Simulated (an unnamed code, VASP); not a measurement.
# HfTe2 (1T-HfTe2 bilayer, AA) in two plane-wave programs

Aim: how closely do two programs agree when they are given the same cell, functional and k mesh? The structure shown is the end of the unnamed-code relaxation below.

Calculated with the unnamed code; plane waves, with VASP 6.6.1 beside it; PBE with D3(BJ).

### 1. Set-up

The cell holds 6 atoms: 4 Te and 2 Hf. Cell: a = 3.896 Å, b = 3.896 Å, c = 52.786 Å, α = 90.0°, β = 90.0°, γ = 120.0°. Vacuum lies along c.

Coordinates:

```cif
data_structure
_symmetry_space_group_name_H-M 'P 1'
_symmetry_Int_Tables_number 1
_cell_length_a 3.8957
_cell_length_b 3.8957
_cell_length_c 52.7863
_cell_angle_alpha 90.000
_cell_angle_beta 90.000
_cell_angle_gamma 120.000
_cell_volume 693.79
loop_
_atom_site_label
_atom_site_type_symbol
_atom_site_fract_x
_atom_site_fract_y
_atom_site_fract_z
_atom_site_occupancy
Te1 Te 0.66667 0.33333 0.40323 1
Te2 Te 0.33333 0.66667 0.47124 1
Te3 Te 0.66667 0.33333 0.52876 1
Te4 Te 0.33333 0.66667 0.59677 1
Hf5 Hf 0.00000 0.00000 0.43735 1
Hf6 Hf 0.00000 0.00000 0.56265 1
```

### 2. The unnamed code: relaxation, PBE with D3(BJ)

The unnamed code runs on its default PAW (the set named soft_2) files.

This run makes the geometry at which the two programs are then compared.

Contents of input.yaml:

```yaml
crystal:
  lattice:
    - [3.97, 0.0, 0.0]
    - [-1.985, 3.438120853, 0.0]
    - [0.0, 0.0, 52.7862946586]
  atoms:
    - { symbol: Te, position: [0.6666666667, 0.3333333333, 0.3968833224] }
    - { symbol: Hf, position: [0.0, 0.0, 0.4328126043] }
    - { symbol: Te, position: [0.3333333333, 0.6666666667, 0.4687418863] }
    - { symbol: Te, position: [0.6666666667, 0.3333333333, 0.5312581137] }
    - { symbol: Hf, position: [0.0, 0.0, 0.5671873957] }
    - { symbol: Te, position: [0.3333333333, 0.6666666667, 0.6031166776] }
  periodic: [true, true, false]
kpoints:
  mp_grid: { grid: [12, 12, 1] }
hamiltonian:
  xc: pbe
  dispersion: d3bj
scf:
  occupations: { method: fermi_dirac, width: 0.05 }
  convergence: { dr2_threshold: 1.0e-09 }
relax:
  f_tol: 0.004
  max_steps: 90
  cell: {}
output:
  write_potential: true
  write_density: true
  volumetric_format: npy
```

The run is started by

```sh
$ dft run input.yaml --threads 8 --pin off --max-ram 16384MiB --backend cpu --events-out ev --progress --plain --runs-dir out
```

Numbers of over 12 decimals in the logs are rounded to 6 here.

The log of the run:

```text
Warning: relax.cell: scf.convergence.dr2_threshold = 1e-9 eV is looser than the 1.37539819238e-10 eV advised for a relaxation that steers and ends on the stress (1e-10 eV for each atom of the cell: 6, times the square of relax.cell.stress_2d_tol = 0.05 N/m over 20.9 Å (the atoms' height at the walk's start and 5 Å past either face), 2.394e-2 GPa, over a crystal's default 0.05). What an SCF threshold leaves in a stress goes as its square root, and in the free energy as the threshold itself, and one threshold admits the most on a small cell: [figures from the program's tests cut] Set scf.convergence.dr2_threshold to 1.37539819238e-10 eV or tighter. [rest of the remark cut]
Engine: dft, aarch64-unknown-linux-gnu
Pseudopotentials: kind: paw
Pseudopotential: Te, paw, valence charge 16, recommended cutoff 420 eV (normal), Te.paw
Pseudopotential: Hf, paw, valence charge 26, recommended cutoff 420 eV (normal), Hf.paw
Functional definition: PBE
  parameter kappa = 0.804
  parameter beta = 0.066725
  exchange = pbe_x(kappa = kappa, mu = beta*pi^2/3)
  correlation = pbe_c(beta = beta)
Crystal: 6 atoms, lattice volume = 720.498 Å³
Basis set: ecut = 420 eV, 14241 PW (Γ), exchange–correlation on 54×54×720 points (8 copies of the dense FFT grid, shifted against one another)
Bands: 70, of which v1, the nominal top of the filled ones, is band 58 counted from 1 (57 counted from 0)
Symmetry: 12 space group operations
Space group: P-3m1 (ITA 164), of the structure as read, at distance tolerance 9.0e-5 Å
k-points: 19 of 144
Non-local potential: Te, projectors of the file, l = 0: 2, l = 1: 2, l = 2: 2, l = 3: 2
Non-local potential: Hf, projectors of the file, l = 0: 3, l = 1: 2, l = 2: 2, l = 3: 3
PAW form: soft (Blöchl's): semilocal exchange-correlation on the pseudo side does not see the compensation charge
PAW one-centre angular grid: Te, 590 points (default); XC on 64 Gauss nodes
PAW one-centre angular grid: Hf, 590 points (default); XC on 64 Gauss nodes
Initial density: superposition of atomic densities (neutral atoms: chi_scale 0, normalization atom), corrected by the library's trained network
Initial wavefunctions: pseudopotential atomic-orbital guess
Functional: x = pbe(κ = 0.804, μ = 0.219515), c = pbe(β = 0.066725)
SCF iter   1: F=—  HF=-59369.300544 eV  |F-HF|=—  |Δ(HF+E_count)|=         —  Δρ=8.26e-4  dr2=1.23e-2  ethr=1.77e-3  ⟨swp⟩=11.4  Hψ=6677  notcnv=0  defer=22
preconditioner: auto → LDOS  [metal: Δε(μ)=0.042 eV  Ē_g=11.233 eV  σ=0.050 eV  W_gap=0.21  n_scr=122 (ndim 8)  ℏωp=10.7 eV  f_vac=0.724  D(μ)=1.73/eV (n_scr^D=10)  β→1.0]
SCF iter   2: F=—  HF=-59369.310035 eV  |F-HF|=—  |Δ(HF+E_count)|=   9.49e-3  Δρ=8.94e-4  dr2=3.81e-2  ethr=1.06e-5  ⟨swp⟩=4.0  Hψ=3505  notcnv=0  defer=75
SCF iter   3: F=—  HF=-59369.304255 eV  |F-HF|=—  |Δ(HF+E_count)|=   5.78e-3  Δρ=1.97e-4  dr2=1.22e-3  ethr=1.06e-5  ⟨swp⟩=3.0  Hψ=2511  notcnv=0  defer=75
SCF iter   4: F=—  HF=-59369.304137 eV  |F-HF|=—  |Δ(HF+E_count)|=   1.18e-4  Δρ=6.67e-5  dr2=3.84e-5  ethr=1.05e-6  ⟨swp⟩=3.0  Hψ=2027  notcnv=0  defer=75
SCF iter   5: F=—  HF=-59369.304106 eV  |F-HF|=—  |Δ(HF+E_count)|=   3.14e-5  Δρ=1.78e-5  dr2=8.44e-6  ethr=3.31e-8  ⟨swp⟩=3.5  Hψ=2758  notcnv=0  defer=75
SCF iter   6: F=—  HF=-59369.304167 eV  |F-HF|=—  |Δ(HF+E_count)|=   6.16e-5  Δρ=5.74e-6  dr2=5.98e-7  ethr=7.28e-9  ⟨swp⟩=3.2  Hψ=2677  notcnv=0  defer=75
SCF iter   7: F=—  HF=-59369.304167 eV  |F-HF|=—  |Δ(HF+E_count)|=   6.20e-9  Δρ=2.15e-6  dr2=7.21e-8  ethr=5.16e-10  ⟨swp⟩=2.9  Hψ=2554  notcnv=0  defer=75
SCF iter   8: F=—  HF=-59369.304168 eV  |F-HF|=—  |Δ(HF+E_count)|=   1.26e-7  Δρ=5.93e-7  dr2=3.39e-9  ethr=6.22e-11  ⟨swp⟩=3.2  Hψ=2325  notcnv=0  defer=75
SCF iter   9: F=-59369.304168 eV  HF=-59369.304168 eV  |F-HF|=6.84e-9  |Δ(HF+E_count)|=   1.62e-8  Δρ=2.30e-7  dr2=6.36e-10  ethr=1.00e-12  ⟨swp⟩=11.7  Hψ=9531  notcnv=0
SCF 1 converged in 9 iterations: F = -59369.304168 eV  dr2 = 6.36e-10
  greatest PAW one-centre occupation: 0.998 electrons in one spin orbital (limit 2), on the Hf atom at site 4 (counted from 0), in its partial waves of l = 3
relax step   1: F+E_penalty+E_count = -59369.30416758 eV  Δ(F+E_penalty+E_count) = +0.000e0 eV  max|allowed force component| = 1.091e0 eV/Å  Δτ_max = 0.0000 Å  P = -6.288 N/m  Ω = 720.498 Å³  fix = [c, alpha, beta]  reactions: c -0.000 N/m  (9 SCF iters, accepted)
[...]
relax step   7: F+E_penalty+E_count = -59369.66881104 eV  Δ(F+E_penalty+E_count) = -9.123e-5 eV  max|allowed force component| = 2.407e-3 eV/Å  Δτ_max = 0.0056 Å  P = +0.003 N/m  Ω = 693.792 Å³  energy of the carried Pulay correction = +1.175e-3 eV  fix = [c, alpha, beta]  reactions: c +0.000 N/m  (7 SCF iters, accepted)
[...]
relax step   8: F+E_penalty+E_count = -59369.66755916 eV  Δ(F+E_penalty+E_count) = +1.252e-3 eV  max|allowed force component| = 2.259e-3 eV/Å  Δτ_max = 0.0000 Å  P = +0.004 N/m  Ω = 693.792 Å³  fix = [c, alpha, beta]  reactions: c +0.000 N/m  stress off target by 4.09e-3 N/m on what of the cell is left free  SCF on the basis re-selected at this cell (its energy is not comparable with the rows above)  (5 SCF iters)
basis re-selected at this cell: Δ(F+E_penalty+E_count) = +1.252e-3 eV, ΔP = +0.002 N/m vs the last step (what re-selecting the basis moved, of the pressure what is left beyond the Pulay correction that the steps carried, after the strain that the cell walked since its last selection, with what the two solves' SCF thresholds leave and, on support functions, any second-order correction that the steps lacked; it is no m [...]
SCF converged after 5 iterations
Free energy (F): -59369.667559 eV
Harris-Foulkes:  -59369.667559 eV  (|F-HF|=1.61e-9)
Internal energy: -59369.654915 eV  (E = F + TS)
E sigma→0 (E₀):  -59369.661237 eV
Entropy (-TS):   -0.012644 eV (-2.107 meV/atom)
Fermi energy:    -4.737077 eV
--- Per-component energies (eV) ---
  E_band       = -3141.075977
  E_kinetic    = 1565.405280
  E_local      = -856896.657939  (includes V_loc(G=0)·N_el)
  E_nonlocal   = -3728.906115
  E_hartree    = 427768.658536
  E_xc         = -1096.368159
  E_vxc        = -947.941740  (∫ρ·V_xc dr)
  E_paw        = -32503.399460  (= ΣΔE_a)
  E_vpaw       = 1329.721292  (= ΣTr[D̂ρ^β])
  E_aug_tail   = -0.000802  (compensation charges beyond the density's cutoff)
  E_ewald      = 405523.867505
  E_disp       = -2.253761  (pairwise vdW)
  E_smearing   = -0.012644  (= −TS)
  E_closure    = 0.000000  (closes the sum)
  Σ components = -59369.667559   (vs F -59369.667559, Δ=0.00e0)
--- Forces (eV/Å), atoms counted from 1 ---
  atom   1  Te     0.00000000     0.00000000     0.00225875
  atom   2  Hf     0.00000000    -0.00000000    -0.00090276
  atom   3  Te     0.00000000    -0.00000000     0.00018617
  atom   4  Te    -0.00000000     0.00000000    -0.00018617
  atom   5  Hf     0.00000000     0.00000000     0.00090276
  atom   6  Te     0.00000000    -0.00000000    -0.00225875
  max |Σ_I F_I| component: 1.16e-18 eV/Å
--- 2D stress c σ (N/m, compression-positive) ---
        0.004090      -0.000000       0.000000
        0.000000       0.004090       0.000000
        0.000000       0.000000       0.000000
  P = ½ c Tr σ = 0.0041 N/m
--- Band table (eV; the first three rows and the last of 19) ---
  k-point 0: bands = [... 54 lower, -4.3576, -4.3576, -4.1904, -4.1904, -3.8954, -3.7326, -3.7326, -3.7173, ... 8 higher]
  k-point 1: bands = [... 54 lower, -5.1485, -5.0270, -4.7508, -4.5931, -3.8882, -3.7166, -3.3783, -3.3498, ... 8 higher]
  k-point 2: bands = [... 54 lower, -6.0855, -5.3573, -5.2521, -5.0822, -4.0823, -3.9443, -3.0901, -2.8988, ... 8 higher]
  k-point 18: bands = [... 54 lower, -7.1111, -7.1111, -6.8396, -6.8396, -3.0559, -2.9915, -2.8425, -2.8425, ... 8 higher]
  the weakly bound empty levels are not read free of the cell's end (no_gap_told)
--- Relaxed structure (7 steps of the walk, 7 accepted, 1 SCFs on fresh bases) ---
  F+E_penalty+E_count = -59369.66755916 eV   max|allowed force component| = 2.259e-3 eV/Å   (the final SCF, on the basis selected at the relaxed cell)
  cell:  # Å, volume = 693.7920 Å³
    - [3.895729, 0, 0]
    - [-1.947865, 3.373800, 0]
    - [0, 0, 52.7862946586]
  atoms:
    - { symbol: Te, position: [0.666667, 0.333333, 0.403227] }
    - { symbol: Hf, position: [4.461506909566103e-18, 0, 0.437346] }
    - { symbol: Te, position: [0.333333, 0.666667, 0.471240] }
    - { symbol: Te, position: [0.666667, 0.333333, 0.528760] }
    - { symbol: Hf, position: [-4.461506909566102e-18, 0, 0.562654] }
    - { symbol: Te, position: [0.333333, 0.666667, 0.596773] }
```

The job ended after 66 s (8 threads of Arm Neoverse V2, shared host; peak memory 2.6 GiB).

The column dr2 measures how far the density is from self-consistency, as an energy; F and HF (Harris–Foulkes) agree once it is small.

### 3. VASP: single point, PBE with D3(BJ)

The same cell, functional, mesh and smearing now go to VASP, with its own data sets.

Lines of VASP's logs that name or quote its potential files are left out.

Contents of INCAR:

```
SYSTEM = HfTe2
PREC = Accurate
ENCUT = 400
EDIFF = 1E-06
NELM = 120
ISMEAR = -1
SIGMA = 0.05
LREAL = .FALSE.
ALGO = Normal
GGA = PE
IVDW = 12
NBANDS = 28
LASPH = .TRUE.
LORBIT = 11
LWAVE = .FALSE.
LCHARG = .FALSE.
ISIF = 2
LDIPOL = .TRUE.
IDIPOL = 3
DIPOL = 0.5 0.5 0.5
LVHAR = .TRUE.
GGA_COMPAT = .FALSE.
NELMDL = -8
KPAR = 2
```

Contents of POSCAR:

```
HfTe2
1.0
    3.8957290558      0.0000000000      0.0000000000
   -1.9478645279      3.3738003286      0.0000000000
    0.0000000000      0.0000000000     52.7862946586
Te Hf
4 2
Direct
    0.6666666667      0.3333333333      0.4032269576
    0.3333333333      0.6666666667      0.4712395362
    0.6666666667      0.3333333333      0.5287604638
    0.3333333333      0.6666666667      0.5967730424
    0.0000000000      0.0000000000      0.4373460866
    0.0000000000      0.0000000000      0.5626539134
```

Contents of KPOINTS:

```
Automatic mesh
0
Gamma
12 12 1
0 0 0
```

PAW data sets: Te and Hf_pv (PBE family, release 64).

The run is started by

```sh
$ mpirun -np 2 vasp_std
```

The log of the run:

```text
[banner, memory and clock lines left out]
running    2 mpi-ranks, on    1 nodes
 distrk:  each k-point on    1 cores,    2 groups
 distr:  one band on    1 cores,    1 groups

 POSCAR found type information on POSCAR TeHf
 POSCAR found :  2 types and       6 ions
 LDA part: xc-table for (Slater+PW92), standard interpolation
|                                                                             |
|           W    W    AA    RRRRR   N    N  II  N    N   GGGG   !!!           |
|           W    W   A  A   R    R  NN   N  II  NN   N  G    G  !!!           |
|           W    W  A    A  R    R  N N  N  II  N N  N  G       !!!           |
|           W WW W  AAAAAA  RRRRR   N  N N  II  N  N N  G  GGG   !            |
|           WW  WW  A    A  R   R   N   NN  II  N   NN  G    G                |
|           W    W  A    A  R    R  N    N  II  N    N   GGGG   !!!           |
|                                                                             |
|     One of the lattice vectors is very long (>50 A), but AMIN is rather     |
|     large. This can spoil convergence since charge sloshing might occur     |
|     along the long lattice vector. If problems with convergence are         |
|     observed, try to decrease AMIN to a smaller value (e.g. 0.01).          |
|     Note: This warning only applies if the self-consistency cycle is        |
|     used.                                                                   |
|                                                                             |

 POSCAR, INCAR and KPOINTS ok, starting setup
 FFT: planning ... GRIDC
 FFT: planning ... GRID_SOFT
 FFT: planning ... GRID
 WAVECAR not read
 entering main loop
       N       E                     dE             d eps       ncg     rms          rms(c)
DAV:   1     0.234326067851E+03    0.23433E+03   -0.15457E+04  1368   0.905E+02
DAV:   2    -0.122462123529E+02   -0.24657E+03   -0.24186E+03  1496   0.184E+02
DAV:   3    -0.382027388178E+02   -0.25957E+02   -0.25813E+02  1352   0.593E+01
DAV:   4    -0.390437293754E+02   -0.84099E+00   -0.83730E+00  1600   0.122E+01
DAV:   5    -0.390643104507E+02   -0.20581E-01   -0.20535E-01  1660   0.184E+00
DAV:   6    -0.390646223862E+02   -0.31194E-03   -0.31183E-03  1620   0.216E-01
DAV:   7    -0.390646314334E+02   -0.90472E-05   -0.90463E-05  1684   0.360E-02
DAV:   8    -0.390646316074E+02   -0.17400E-06   -0.17336E-06  1184   0.468E-03    0.608E+01
DAV:   9    -0.374778826647E+02    0.15867E+01   -0.62361E+00  1164   0.878E+00    0.415E+01
DAV:  10    -0.374296311288E+02    0.48252E-01   -0.36217E+00  1152   0.794E+00    0.961E+00
DAV:  11    -0.372977270163E+02    0.13190E+00   -0.52792E-01  1168   0.302E+00    0.138E+00
DAV:  12    -0.372884251514E+02    0.93019E-02   -0.12969E-01  1328   0.130E+00    0.131E+00
DAV:  13    -0.372853776152E+02    0.30475E-02   -0.34883E-02  1216   0.746E-01    0.566E-01
DAV:  14    -0.372853493970E+02    0.28218E-04   -0.33634E-03  1288   0.259E-01    0.210E-01
[...]
DAV:  20    -0.372856258062E+02   -0.61621E-04   -0.66978E-06  1164   0.766E-03    0.107E-02
DAV:  21    -0.372856963005E+02   -0.70494E-04   -0.29661E-06   956   0.511E-03    0.843E-03
DAV:  22    -0.372857325089E+02   -0.36208E-04   -0.20982E-06   936   0.320E-03    0.754E-03
DAV:  23    -0.372857544667E+02   -0.21958E-04   -0.19874E-07   716   0.158E-03    0.208E-03
DAV:  24    -0.372857819076E+02   -0.27441E-04   -0.69015E-07   772   0.216E-03    0.620E-03
DAV:  25    -0.372857848947E+02   -0.29871E-05   -0.85653E-08   656   0.925E-04    0.363E-03
DAV:  26    -0.372857899704E+02   -0.50757E-05   -0.93365E-08   648   0.793E-04    0.694E-04
DAV:  27    -0.372857908776E+02   -0.90721E-06   -0.14282E-08   544   0.379E-04
   1 F= -.39539509E+02 E0= -.39533182E+02  d E =-.126530E-01
```

(Part 1 of 2 ends here.)

[Lines on the potential files, build, host, timing and source positions are cut from VASP's logs without a mark.]

[Logs are printed without paths, hosts, clocks, repeated set-up lines and the standing remarks that a program may print on its own settings, such as how far it seeks lower states.]

[Hosts, paths, dates, database ids (printed as entryN), source tags and the programs' standing remarks are cut or masked in the printed files.]

[VASP runs that did not converge can be left out without a line of their own.]
